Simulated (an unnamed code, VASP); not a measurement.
# Cross-check of HgF2 (1T-HgF2, 1 layer) between VASP and the unnamed code

Wanted: the spread between two codes on one cell, functional and k mesh. Of the first pair: The structure shown is the start of the unnamed-code relaxation below; VASP solves that cell, so the two are compared at the walk's first step.

Method: plane waves, with VASP 6.6.1 beside it; PBE, in the unnamed code.

### Step 1. Starting point

The cell holds 3 atoms: 2 F and 1 Hg. Its edges and angles: a = 2.568 Å, b = 2.568 Å, c = 17.193 Å, α = 90.0°, β = 90.0°, γ = 120.0°. Vacuum lies along c.

### Step 2. The unnamed code: relaxation, PBE

The unnamed code runs on its default PAW (the set named soft_2) files.

The two programs are compared at the cell with which this relaxation starts, whose forces are those of its first step.

input.yaml

```yaml
crystal:
  lattice:
    - [2.568164, 0.0, 0.0]
    - [-1.284082, 2.2240952651, 0.0]
    - [0.0, 0.0, 17.1925758578]
  atoms:
    - { symbol: F, position: [0.6666666667, 0.3333333333, 0.4362348064] }
    - { symbol: Hg, position: [0.0, 0.0, 0.5] }
    - { symbol: F, position: [0.3333333333, 0.6666666667, 0.5637651936] }
kpoints:
  mp_grid: { grid: [12, 12, 1] }
hamiltonian:
  xc: pbe
scf:
  occupations: { method: fermi_dirac, width: 0.05 }
  convergence: { dr2_threshold: 1.0e-08 }
efield:
  axis: 3
  dipole_correction: true
  ramp_position: 0.97
  ramp_width: 0.04
relax:
  f_tol: 0.01
  cell: { fix: [c, alpha, beta] }
output:
  write_potential: true
  write_density: true
  volumetric_format: npy
```

Launch:

```sh
dft run input.yaml --threads 2 --pin off --max-ram 4096MiB --backend cpu --events-out ev --progress --plain --runs-dir out
```

Numbers of over 12 decimals in the logs are rounded to 6 here.

The log of the run:

```text
Warning: relax.cell: scf.convergence.dr2_threshold = 1e-8 eV is looser than the 3e-10 eV advised for a relaxation that steers and ends on the stress (1e-10 eV for each atom of the cell: 3). What an SCF threshold leaves in a stress goes as its square root, and in the free energy as the threshold itself, and one threshold admits the most on a small cell: [figures from the program's tests cut] Set scf.convergence.dr2_threshold to 3e-10 eV or tighter. The threshold is an SCF's pass mark: one that does not reach it within its budget of iterations ends unconverged, or closes short of it on a stop that the run arms, and scf.convergence.dr2_threshold's page says what that costs each kind of run
Engine: dft, aarch64-unknown-linux-gnu
Pseudopotentials: kind: paw
Pseudopotential: F, paw, valence charge 7, recommended cutoff 420 eV (normal), F.paw
Pseudopotential: Hg, paw, valence charge 20, recommended cutoff 420 eV (normal), Hg.paw
Functional definition: PBE
  parameter kappa = 0.804
  parameter beta = 0.066725
  exchange = pbe_x(kappa = kappa, mu = beta*pi^2/3)
  correlation = pbe_c(beta = beta)
Crystal: 3 atoms, lattice volume = 98.201 Å³
Basis set: ecut = 420 eV, 1959 PW (Γ), exchange–correlation on 36×36×240 points (8 copies of the dense FFT grid, shifted against one another)
Bands: 21, of which v1, the nominal top of the filled ones, is band 17 counted from 1 (16 counted from 0)
Symmetry: 6 space group operations
k-points: 19 of 144 (time reversal used)
Non-local potential: F, projectors of the file, l = 0: 2, l = 1: 2, l = 2: 1
Non-local potential: Hg, projectors of the file, l = 0: 3, l = 1: 2, l = 2: 2, l = 3: 1
PAW form: soft (Blöchl's): semilocal exchange-correlation on the pseudo side does not see the compensation charge
PAW one-centre angular grid: F, 110 points (default); XC on 64 Gauss nodes
PAW one-centre angular grid: Hg, 590 points (default); XC on 64 Gauss nodes
Initial density: superposition of atomic densities (neutral atoms: chi_scale 0, normalization atom), corrected by the library's trained network
Initial wavefunctions: pseudopotential atomic-orbital guess
Functional: x = pbe(κ = 0.804, μ = 0.219515), c = pbe(β = 0.066725)
SCF iter   1: F=—  HF=-15413.643991 eV  |F-HF|=—  |Δ(HF+E_count)|=         —  Δρ=1.61e-2  dr2=1.35e-1  ethr=1.77e-3  p=0.000 e·Å  D=7.33e-4 V/Å  ΔV_dip=-0.01 eV  dr2_dipole=2.75e-7  V_vac-E_F(+/−)=4.95/4.96 eV  ⟨swp⟩=9.2  Hψ=2637  notcnv=0
efield: sawtooth ramp at fractional position 0.9700 (set: `efield.ramp_position`, or a place that a band, a saddle search or an elastic batch's reference lends), width 0.0400; the density the first Hamiltonian is built on has a dipole p = 0.000 e·Å; the dipole correction subtracts the counter field D = 7.33e-4 V/Å, which shifts the + side's vacuum level by -0.01 eV against the − side's; the planar-averaged density in the ramp window peaks in size at 4.9e-5 e/Å³
preconditioner: auto → none  [insulator: Δε(μ)=1.568 eV  Ē_g=18.640 eV  σ=0.050 eV  W_gap=1.00  n_scr=12 (ndim 8)  ℏωp=19.1 eV  f_vac=0.728  D(μ)=0.00/eV (n_scr^D=0)  ε∞_Penn≈2.1]
SCF iter   2: F=—  HF=-15413.609809 eV  |F-HF|=—  |Δ(HF+E_count)|=   3.42e-2  Δρ=5.69e-3  dr2=6.30e-3  ethr=3.96e-4  p=0.000 e·Å  D=2.30e-4 V/Å  ΔV_dip=-0.00 eV  dr2_dipole=3.44e-10  V_vac-E_F(+/−)=4.21/4.22 eV  ⟨swp⟩=4.1  Hψ=1179  notcnv=0
SCF iter   3: F=—  HF=-15413.611959 eV  |F-HF|=—  |Δ(HF+E_count)|=   2.15e-3  Δρ=2.49e-3  dr2=1.17e-3  ethr=1.85e-5  p=0.000 e·Å  D=2.11e-4 V/Å  ΔV_dip=-0.00 eV  dr2_dipole=7.85e-8  V_vac-E_F(+/−)=4.28/4.28 eV  ⟨swp⟩=3.4  Hψ=788  notcnv=0
SCF iter   4: F=—  HF=-15413.612589 eV  |F-HF|=—  |Δ(HF+E_count)|=   6.30e-4  Δρ=6.44e-4  dr2=2.98e-4  ethr=3.45e-6  p=-0.000 e·Å  D=-3.32e-4 V/Å  ΔV_dip=0.01 eV  dr2_dipole=6.16e-7  V_vac-E_F(+/−)=4.28/4.27 eV  ⟨swp⟩=3.4  Hψ=973  notcnv=0
SCF iter   5: F=—  HF=-15413.612506 eV  |F-HF|=—  |Δ(HF+E_count)|=   8.30e-5  Δρ=1.11e-4  dr2=5.06e-6  ethr=8.77e-7  p=0.000 e·Å  D=1.80e-4 V/Å  ΔV_dip=-0.00 eV  dr2_dipole=2.03e-7  V_vac-E_F(+/−)=4.27/4.27 eV  ⟨swp⟩=2.6  Hψ=793  notcnv=0
SCF iter   6: F=—  HF=-15413.612471 eV  |F-HF|=—  |Δ(HF+E_count)|=   3.46e-5  Δρ=7.01e-5  dr2=1.05e-5  ethr=1.49e-8  p=-0.000 e·Å  D=-5.35e-4 V/Å  ΔV_dip=0.01 eV  dr2_dipole=1.62e-6  V_vac-E_F(+/−)=4.28/4.27 eV  ⟨swp⟩=3.3  Hψ=986  notcnv=0
SCF iter   7: F=—  HF=-15413.612469 eV  |F-HF|=—  |Δ(HF+E_count)|=   2.33e-6  Δρ=1.64e-5  dr2=3.97e-7  ethr=1.49e-8  p=0.000 e·Å  D=7.60e-5 V/Å  ΔV_dip=-0.00 eV  dr2_dipole=3.90e-8  V_vac-E_F(+/−)=4.27/4.27 eV  ⟨swp⟩=3.3  Hψ=759  notcnv=0
[...]
preconditioner: auto → Resta (q_TF=auto, 2.026 Å⁻¹)  ε∞=2.0  [insulator: Δε(μ)=1.848 eV  Ē_g=13.179 eV  σ=0.050 eV  W_gap=1.00  n_scr=28 (ndim 8)  ℏωp=13.3 eV  f_vac=0.752  D(μ)=0.00/eV (n_scr^D=0)  ε∞_Penn≈2.0  vacuum switching on, ρ_ref=1.3e-2 e/Å³]
SCF iter   2: F=—  HF=-15428.661951 eV  |F-HF|=—  |Δ(HF+E_count)|=   1.60e-3  Δρ=9.41e-5  dr2=2.81e-6  ethr=2.17e-8  p=-0.000 e·Å  D=-1.39e-5 V/Å  ΔV_dip=0.00 eV  dr2_dipole=2.79e-11  V_vac-E_F(+/−)=7.18/7.18 eV  ⟨swp⟩=2.0  Hψ=714  notcnv=0
SCF iter   3: F=—  HF=-15428.662514 eV  |F-HF|=—  |Δ(HF+E_count)|=   5.63e-4  Δρ=4.74e-5  dr2=4.27e-7  ethr=8.26e-9  p=-0.000 e·Å  D=-1.20e-5 V/Å  ΔV_dip=0.00 eV  dr2_dipole=3.09e-11  V_vac-E_F(+/−)=7.18/7.18 eV  ⟨swp⟩=2.1  Hψ=563  notcnv=0
SCF iter   4: F=—  HF=-15428.662785 eV  |F-HF|=—  |Δ(HF+E_count)|=   2.71e-4  Δρ=2.72e-6  dr2=6.04e-9  ethr=2.94e-11  p=-0.000 e·Å  D=-1.42e-5 V/Å  ΔV_dip=0.00 eV  dr2_dipole=3.80e-11  V_vac-E_F(+/−)=7.18/7.18 eV  ⟨swp⟩=11.4  Hψ=3272  notcnv=0
SCF iter   5: F=—  HF=-15428.662787 eV  |F-HF|=—  |Δ(HF+E_count)|=   2.29e-6  Δρ=2.45e-6  dr2=1.02e-8  ethr=1.78e-11  p=-0.000 e·Å  D=-9.58e-6 V/Å  ΔV_dip=0.00 eV  dr2_dipole=3.67e-10  V_vac-E_F(+/−)=7.18/7.18 eV  ⟨swp⟩=2.2  Hψ=650  notcnv=0
iter 6 met the thresholds in force, and the SCF goes on: an eigenvalue changes by 7.84 meV, over its tolerance of 3.16 meV (output.eigenvalues, Limitations)
SCF iter   6: F=-15428.662787 eV  HF=-15428.662787 eV  |F-HF|=5.48e-8  |Δ(HF+E_count)|=   7.06e-9  Δρ=3.78e-7  dr2=2.31e-10  ethr=1.78e-11  p=-0.000 e·Å  D=-1.35e-5 V/Å  ΔV_dip=0.00 eV  dr2_dipole=6.87e-12  V_vac-E_F(+/−)=7.18/7.18 eV  ⟨swp⟩=7.9  Hψ=2564  notcnv=0
iter 7 met the thresholds in force, and the SCF goes on: an eigenvalue changes by 4.17 meV, over its tolerance of 3.16 meV (output.eigenvalues, Limitations)
SCF iter   7: F=-15428.662787 eV  HF=-15428.662787 eV  |F-HF|=1.97e-8  |Δ(HF+E_count)|=   3.52e-8  Δρ=8.12e-8  dr2=8.12e-12  ethr=1.00e-12  p=-0.000 e·Å  D=-1.31e-5 V/Å  ΔV_dip=0.00 eV  dr2_dipole=1.90e-14  V_vac-E_F(+/−)=7.18/7.18 eV  ⟨swp⟩=6.1  Hψ=2130  notcnv=0
Mixer restart at iter 7: flushing history
SCF iter   8: F=-15428.662787 eV  HF=-15428.662787 eV  |F-HF|=1.82e-12  |Δ(HF+E_count)|=   1.98e-8  Δρ=7.93e-8  dr2=1.21e-11  ethr=1.00e-12  p=-0.000 e·Å  D=-1.29e-5 V/Å  ΔV_dip=0.00 eV  dr2_dipole=5.85e-13  V_vac-E_F(+/−)=7.18/7.18 eV  ⟨swp⟩=5.9  Hψ=2025  notcnv=0
SCF 24 converged in 8 iterations: F = -15428.662787 eV  dr2 = 1.21e-11
relax step  24: F+E_penalty+E_count = -15428.66278700 eV  Δ(F+E_penalty+E_count) = -4.855e-3 eV  max|allowed force component| = 1.512e-4 eV/Å  Δτ_max = 0.0000 Å  P = +0.011 GPa  Ω = 202.638 Å³  fix = [c, alpha, beta]  reactions: c -0.001 GPa  stress off target by 1.64e-2 GPa on what of the cell is left free  SCF on the basis re-selected at this cell (its energy is not comparable with the rows above)  (8 SCF iters)
basis re-selected at this cell: Δ(F+E_penalty+E_count) = -4.855e-3 eV, ΔP = +0.010 GPa vs the last step (what re-selecting the basis moved, of the pressure what is left beyond the Pulay correction that the steps carried, after the strain that the cell walked since its last selection, with what the two solves' SCF thresholds leave and, on support functions, any second-order correction that the steps lacked; it is no m [...]
WARN: The output density's exchange-correlation potential varies sharply where the density is thin. Do not read a vacuum level from v_tot or v_xc, or from such a field of the output density. On a cell that repeats whose density bears no net charge and no dipole along the vacuum's axis use v_es (v_loc + v_h of the components); under efield.dipole_correction with no amplitude use v_es + v_field, which holds any externa [...]
SCF converged after 8 iterations
an eigenvalue changed by more than its tolerance at an iteration that met the thresholds in force, so the SCF went on 2 times, its first undamped step at iteration 7: the last check found none over its tolerance
Free energy (F): -15428.662787 eV
Harris-Foulkes:  -15428.662787 eV  (|F-HF|=1.82e-12)
Internal energy: -15428.662787 eV  (E = F + TS)
E sigma→0 (E₀):  -15428.662787 eV
Fermi energy:    -3.973923 eV
Dipole field:    D = -0.000014 V/Å  (p = -0.000016 e·Å, saw-weighted, corrected)
Work function:   Φ+ = 7.1803 eV   Φ− = 7.1801 eV
Levels:          The Fermi level and band energies are counted from a zero that moves with the ramp; work functions are not
--- Per-component energies (eV) ---
  E_band       = -894.913147
  E_kinetic    = 1010.888936
  E_local      = -21884.363275  (includes V_loc(G=0)·N_el)
  E_nonlocal   = 223.966241
  E_hartree    = 10394.023191
  E_xc         = -376.355240
  E_vxc        = -461.917161  (∫ρ·V_xc dr)
  E_paw        = -10345.246297  (= ΣΔE_a)
  E_vpaw       = -571.539635  (= ΣTr[D̂ρ^β])
  E_aug_tail   = 0.005287  (compensation charges beyond the density's cutoff)
  E_efield     = 0.000000  (sawtooth field / dipole correction)
  E_vefield    = 0.000081  (∫n·V_field dr)
  E_ewald      = 5548.418369
  E_smearing   = -0.000000  (= −TS)
  E_closure    = 0.000000  (closes the sum)
  Σ components = -15428.662787   (vs F -15428.662787, Δ=0.00e0)
--- Forces (eV/Å), atoms counted from 1 ---
  atom   1  F      0.00000000    -0.00000000     0.00002318
  atom   2  Hg     0.00000000     0.00000000     0.00012703
  atom   3  F     -0.00000000     0.00000000    -0.00015175
  max |Σ_I F_I| component: 1.54e-6 eV/Å
--- Stress (GPa, compression-positive) ---
        0.016404       0.000000       0.000000
        0.000000       0.016404       0.000000
        0.000000       0.000000      -0.000705
  P = ⅓ Tr σ = 0.0107 GPa (0.107 kbar)
--- Band table (eV; the first three rows and the last of 19) ---
  k-point 0: bands = [... 13 lower, -6.8253, -6.4551, -4.9523, -4.9523, -3.1040, 1.4848, 2.9750, 3.7483]
  k-point 1: bands = [... 13 lower, -6.6085, -6.4223, -5.0546, -4.9791, -2.9361, 1.6144, 3.0680, 3.8587]
  k-point 2: bands = [... 13 lower, -6.5324, -6.3493, -5.3155, -5.0409, -2.4773, 1.9748, 3.3418, 4.1837]
  k-point 18: bands = [... 13 lower, -6.8964, -6.8963, -5.5687, -5.5686, -0.1132, 4.7063, 5.0133, 5.0133]
--- Relaxed structure (20 steps of the walk, 20 accepted, 4 SCFs on fresh bases) ---
  F+E_penalty+E_count = -15428.66278700 eV   max|allowed force component| = 1.512e-4 eV/Å   (the final SCF, on the basis selected at the relaxed cell)
  cell:  # Å, volume = 202.6383 Å³
    - [3.689139, 0, 0]
    - [-1.844569, 3.194888, 0]
    - [0, 0, 17.1925758578]
  atoms:
    - { symbol: F, position: [0.666667, 0.333333, 0.441910] }
    - { symbol: Hg, position: [0, 0, 0.499999] }
    - { symbol: F, position: [0.333333, 0.666667, 0.558091] }
```

Run time: 63 s. Hardware: 2 threads of Arm Neoverse V1, shared host; peak memory 0.42 GiB.

In the SCF lines HF is the Harris–Foulkes energy and dr2 the Hartree energy of the density residual, in eV; the loop may stop once dr2 is under the threshold and the program's other checks hold. Hψ counts applications of the Hamiltonian.

(Part 1 of 2 ends here.)

[Lines on the potential files, build, host, timing and source positions are cut from VASP's logs without a mark.]

[Logs are printed without paths, hosts, clocks, repeated set-up lines and the standing remarks that a program may print on its own settings, such as how far it seeks lower states.]

[Hosts, paths, dates, database ids (printed as entryN), source tags and the programs' standing remarks are cut or masked in the printed files.]

[VASP runs that did not converge can be left out without a line of their own.]
